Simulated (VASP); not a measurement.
A convergence study with VASP on Bi₂Se₃ (space group no. 166 when undisturbed): a few settings are varied, all else stays as given below, so the limit is that of these other settings. One atom is moved off its site, so that forces are finite.

```
Bi2Se3
1.0
    9.66929    -2.08035     0.00000
    9.66929     2.08035     0.00000
    9.22170     0.00000     3.57537
Bi Se
2 3
Direct
  0.40274   0.40274   0.40274
  0.59900   0.59900   0.59900
  0.00000   0.00000   0.00000
  0.21200   0.21200   0.21200
  0.78800   0.78800   0.78800
```

Method: PBE GGA, VASP's PBE PAW potentials (set 64) (plane waves; VASP 6.6.1). The last row used: 300 eV cut-off, 7×7×7 Γ-centred mesh, Fermi-Dirac smearing of 0.020 eV, potentials Bi_d Se.

Unless said otherwise, spin-orbit coupling is left out, though it shifts the bands of the heavy elements here. Gaps are read on the run's mesh, which can miss a band edge.

```tsv
setting	E (eV/atom)	pressure (GPa)	largest force (eV/Å)	gap on the mesh (eV)	irreducible k-points
EDIFF = 1E-01	-4.0280	3.07	0.644	0.275	44
EDIFF = 1E-02	-4.0296	1.83	0.742	0.302	44
EDIFF = 1E-03	-4.0297	1.98	0.637	0.279	44
EDIFF = 1E-04	-4.0297	1.90	0.671	0.290	44
EDIFF = 1E-05	-4.0297	1.81	0.668	0.290	44
EDIFF = 1E-06	-4.0297	1.82	0.669	0.289	44
EDIFF = 1E-07	-4.0297	1.82	0.669	0.289	44
EDIFF = 1E-08	-4.0297	1.82	0.668	0.289	44
EDIFF = 1E-10	-4.0297	1.82	0.668	0.289	44
```

The energy settles at looser thresholds than the pressure, the largest force and the gap do.

Left out are rungs that failed or repeat a setting and relaxations that didn't move; long series are thinned to 24 rows.

The structure is a typed Bi2Se3 crystal (space group no. 166). The cell was not relaxed at this level, it is distorted from the ideal structure.
